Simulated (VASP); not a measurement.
Consider the following.

```
CELL_PARAMETERS angstrom
      1.92371    -3.33197     0.00000
      1.92371     3.33197     0.00000
      0.00000     0.00000     6.30222
ATOMIC_POSITIONS crystal
  Zn 0.66667 0.33333 0.50012
  Zn 0.33333 0.66667 0.00012
  S  0.66667 0.33333 0.87488
  S  0.33333 0.66667 0.37488
```

Computed with PW91 GGA, VASP's PBE PAW potentials (set 64) (plane waves; VASP 6.6.1). Settings: 520 eV cut-off, 8×8×4 Γ-centred mesh, tetrahedra with Blöchl corrections, potentials Zn S.

The cores are frozen, which limits the accuracy of field gradients.

Question: Give the principal components of the electric field gradient (V/Å²) and the asymmetry η at each nucleus.

Answer: 
```
atom   Vxx   Vyy  Vzz     η
----  ----  ----  ---  ----
Zn1   -0.3  -0.3  0.6  0.01
Zn2   -0.3  -0.3  0.6  0.01
S3    -1.1  -1.1  2.2  0.00
S4    -1.1  -1.1  2.2  0.00
```

Every atom lies on a threefold axis, so η is exactly zero by symmetry, and the 0.01 at Zn is numerical noise. The compound is ZnS in the wurtzite structure, the high-temperature form. It was relaxed first.
